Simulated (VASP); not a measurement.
Method: PBEsol GGA, VASP's PBE PAW potentials (set 64) (plane waves; VASP).

VASP ran on this input.

### POSCAR
```
Tb
1
    1.7800237004    -3.0830910493     0.0000000000
    1.7800237004     3.0830910493     0.0000000000
    0.0000000000     0.0000000000     5.5651245623
Tb
2
Direct
  0.3192882432   0.6526222432   0.2500000000
  0.6666670000   0.3333330000   0.7500000000
```

### INCAR
```
ALGO = Normal
EDIFF = 1E-7
ENCUT = 480
GGA = PS
ISIF = 2
ISMEAR = 1
LASPH = T
LCHARG = F
LMAXMIX = 6
LREAL = F
LWAVE = F
NELM = 100
PREC = Accurate
SIGMA = 0.1
SYSTEM = Tb
```

### KPOINTS
```
Automatic
0
G
12 12 6
```

POTCAR, in this order: Tb_3 (PBE.64 set). Program: vasp_std.

Output

OSZICAR:
```
       N       E                     dE             d eps       ncg     rms          rms(c)
DAV:   1     0.404903166600E+02    0.40490E+02   -0.86046E+03  7712   0.117E+03
DAV:   2    -0.788603379737E+01   -0.48376E+02   -0.47315E+02  8276   0.250E+02
DAV:   3    -0.993319294193E+01   -0.20472E+01   -0.18982E+01 10417   0.302E+01
DAV:   4    -0.997910169302E+01   -0.45909E-01   -0.44718E-01  8700   0.448E+00
DAV:   5    -0.998027620290E+01   -0.11745E-02   -0.11711E-02 10790   0.570E-01    0.244E+01
DAV:   6    -0.997481084227E+01    0.54654E-02   -0.24331E-02  8906   0.128E+00    0.146E+01
DAV:   7    -0.998093067334E+01   -0.61198E-02   -0.43154E-02  8957   0.171E+00    0.228E-01
DAV:   8    -0.998049536861E+01    0.43530E-03   -0.24972E-03  8696   0.408E-01    0.594E-02
DAV:   9    -0.998049041751E+01    0.49511E-05   -0.22621E-04  9559   0.120E-01    0.311E-02
DAV:  10    -0.998048560948E+01    0.48080E-05   -0.29007E-05  8676   0.404E-02    0.328E-02
DAV:  11    -0.998048565634E+01   -0.46857E-07   -0.33169E-06  8451   0.142E-02    0.192E-03
DAV:  12    -0.998048581204E+01   -0.15570E-06   -0.33646E-07  8658   0.473E-03    0.291E-03
DAV:  13    -0.998048575157E+01    0.60472E-07   -0.20335E-08  4473   0.114E-03
   1 F= -.99804858E+01 E0= -.99805369E+01  d E =0.153525E-03
```

**OUTCAR**
```
------------------------ aborting loop because EDIFF is reached ----------------------------------------
  FORCE on cell =-STRESS in cart. coord.  units (eV):
  Direction    XX          YY          ZZ          XY          YZ          ZX
  --------------------------------------------------------------------------------------
  Total        0.0114712      0.0075618     -0.0486837     -0.0564871      0.0000000      0.0000000
  in kB        0.3008862      0.1983435     -1.2769602     -1.4816404      0.0000000      0.0000000
  external PRESSURE =      -0.2592435 kB  Pullay stress =       0.0000000 kB
  volume of cell :       61.08
      direct lattice vectors                 reciprocal lattice vectors
     1.780023700 -3.083091049  0.000000000     0.280895136 -0.162174906  0.000000000
     1.780023700  3.083091049  0.000000000     0.280895136  0.162174906  0.000000000
     0.000000000  0.000000000  5.565124562     0.000000000  0.000000000  0.179690497
 POSITION                                       TOTAL-FORCE (eV/Angst)
 -----------------------------------------------------------------------------------
      1.73002      1.02770      1.39128         0.048121     -0.004517      0.000000
      1.78002     -1.02770      4.17384        -0.048121      0.004517     -0.000000
 -----------------------------------------------------------------------------------
    total drift:                                0.000001      0.000000      0.000000
  FREE ENERGIE OF THE ION-ELECTRON SYSTEM (eV)
  ---------------------------------------------------
  free  energy   TOTEN  =        -9.9804857516 eV

  energy  without entropy=       -9.9806392768  energy(sigma->0) =       -9.98053693
```
(Selected blocks of OUTCAR.)

**OUTCAR**
```
 val. band max:        3.3651783360   @ k =   0.4167   0.0000   0.5000

 cond. band min:       3.3705798939   @ k =  -0.4167  -0.2500   0.5000


 Fermi energy:         3.3691093009

 k-point     1 :       0.0000    0.0000    0.0000
  band No.  band energies     occupation
      1     -19.5586      2.00000
      2     -18.8396      2.00000
      3     -18.8228      2.00000
      4     -18.6972      2.00000
      5     -18.6867      2.00000
      6     -18.6274      2.00000
      7      -1.6791      2.00000
      8       1.1106      2.00000
      9       4.9984     -0.00000
     10       5.0747     -0.00000
     11       5.1274     -0.00000
     12       5.4854      0.00000
     13       5.8199      0.00000

 k-point     2 :       0.0833    0.0000    0.0000
  band No.  band energies     occupation
      1     -19.5392      2.00000
      2     -18.8777      2.00000
      3     -18.8375      2.00000
      4     -18.7300      2.00000
      5     -18.7005      2.00000
      6     -18.6371      2.00000
      7      -1.5012      2.00000
      8       1.2824      2.00000
      9       4.6659     -0.00000
     10       4.7435     -0.00000
     11       5.2918     -0.00000
     12       5.6249      0.00000
     13       5.8723      0.00000

 k-point     3 :       0.0000    0.0833    0.0000
  band No.  band energies     occupation
      1     -19.5403      2.00000
      2     -18.8648      2.00000
      3     -18.8503      2.00000
      4     -18.7379      2.00000
      5     -18.6925      2.00000
      6     -18.6359      2.00000
      7      -1.5018      2.00000
      8       1.2782      2.00000
      9       4.7038     -0.00000
     10       4.7163     -0.00000
     11       5.2466     -0.00000
     12       5.6169      0.00000
     13       5.8182      0.00000

 k-point     4 :      -0.0833    0.0833    0.0000
  band No.  band energies     occupation
      1     -19.5397      2.00000
      2     -18.8729      2.00000
      3     -18.8422      2.00000
...
```

The 4f electrons are frozen in the core of the lanthanide potential, so the 4f levels and their magnetism are missing. Tb is a metal: the band maximum and minimum printed above are only the mesh levels next to the Fermi energy, not the edges of a gap.

The compound is Tb in the hcp structure. The first atom was moved on purpose by 0.05 Å along −x, and the run has no spin polarisation.
